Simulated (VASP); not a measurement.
Method: PBEsol GGA, VASP's PBE PAW potentials (set 64) (plane waves; VASP).

VASP input:

**KPOINTS**
```
Automatic mesh
0
Gamma
13 13 13
0 0 0
```

POSCAR:
```
AgF
1.0
  0.0000000000   2.3608177944   2.3608177944
  2.3608177944   0.0000000000   2.3608177944
  2.3608177944   2.3608177944   0.0000000000
Ag F
1 1
direct
  0.0000000000   0.0000000000   0.0000000000
  0.5000000000   0.5000000000   0.5000000000
```

**INCAR**
```
ALGO  =  Normal
EDIFF  =  1E-6
EDIFFG  =  -0.02
ENCUT  =  620
GGA  =  PS
IBRION  =  2
ISIF  =  3
ISMEAR  =  1
LASPH  =  .True.
LCHARG  =  .False.
LMAXMIX  =  4
LREAL  =  .False.
LWAVE  =  .False.
NELM  =  100
NSW  =  40
PREC  =  Accurate
PSTRESS  =  100
SIGMA  =  0.1
SYSTEM  =  AgF
```

POTCAR, in this order: Ag F (PBE.64 set). Program: vasp_std.

Problem. Estimate the energy per atom (σ→0, without the PV term) and the band gap (on the k-mesh).

Solution. 
The energy per atom (σ→0) comes out as -3.437 eV/atom and the band gap (on the k-mesh) is none (metal, semimetal or under 0.01 eV). The pressure is the 10 GPa set by PSTRESS, so F and E0 in the last line of OSZICAR include the PV term, which the energy per atom leaves out.

File OSZICAR:
```
...
DAV:   6    -0.691788689262E+01    0.57460E+00   -0.19362E+00  2294   0.209E+01    0.558E+00
DAV:   7    -0.688487362502E+01    0.33013E-01   -0.17135E-01  2184   0.670E+00    0.348E+00
DAV:   8    -0.687638705465E+01    0.84866E-02   -0.58643E-02  2264   0.296E+00    0.747E-01
DAV:   9    -0.687401145989E+01    0.23756E-02   -0.66925E-03  2314   0.129E+00    0.577E-02
DAV:  10    -0.687408066737E+01   -0.69207E-04   -0.40098E-04  2204   0.214E-01    0.726E-02
DAV:  11    -0.687407821482E+01    0.24526E-05   -0.18742E-05  2359   0.770E-02    0.145E-02
DAV:  12    -0.687407794234E+01    0.27249E-06   -0.29620E-06  2147   0.201E-02
   1 F= -.52315725E+01 E0= -.52317541E+01  d E =-.523157E+01
```

The structure was generated: AgF was put into the rock salt type (Fm-3m), which need not be its known phase. It was relaxed first under an external pressure of 10 GPa.
